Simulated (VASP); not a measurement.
Input for VASP

INCAR:
```
SYSTEM = Zr
PREC = Accurate
ENCUT = 480
EDIFF = 1E-7
NELM = 100
ALGO = Normal
LREAL = .FALSE.
LASPH = .TRUE.
ISMEAR = 1
SIGMA = 0.1
GGA = PE
LMAXMIX = 4
LWAVE = .FALSE.
LCHARG = .FALSE.
ISIF = 2
```

KPOINTS:
```
Automatic
0
gamma
12 12 8
```

POSCAR:
```
Zr
1.0
  1.6144463427  -2.7963030376   0.0000000000
  1.6144463427   2.7963030376   0.0000000000
  0.0000000000   0.0000000000   5.1733134300
Zr
2
Cartesian
  1.6144463427   0.9571028767   1.2933283575
  1.6144463427  -0.9321028767   3.8799850725
```

POTCAR, in this order: Zr_sv (PBE.64 set). Program: vasp_std.

Task: Write an equivalent input for the unnamed code.

Result: One equivalent input (not run):
Unnamed-code input:
```yaml
crystal:
  lattice:
    - [1.6144463, -2.7963030, 0.0000000]
    - [1.6144463, 2.7963030, 0.0000000]
    - [0.0000000, 0.0000000, 5.1733134]
  atoms:
    - { symbol: Zr, position: [0.3288628, 0.6711372, 0.2500000] }
    - { symbol: Zr, position: [0.6666670, 0.3333330, 0.7500000] }
kpoints:
  mp_grid: { grid: [12, 12, 8] }
hamiltonian:
  xc: pbe
  pseudopotentials: { kind: paw }
scf:
  occupations: { method: methfessel_paxton, width: 0.1 }
  max_iter: 100
output: { forces: true, stress: true, eigenvalues: true }
```
Limits of the translation: each code has its own PAW files, so the cut-off isn't converted (ENCUT is set for VASP's; basis.ecutwfc is left out, and the unnamed code then takes the one that its files recommend); the unnamed code stops its SCF on the density residual and VASP on the energy change (EDIFF).

The compound is Zr in the hcp structure. This cell was strained or had an atom moved on purpose.
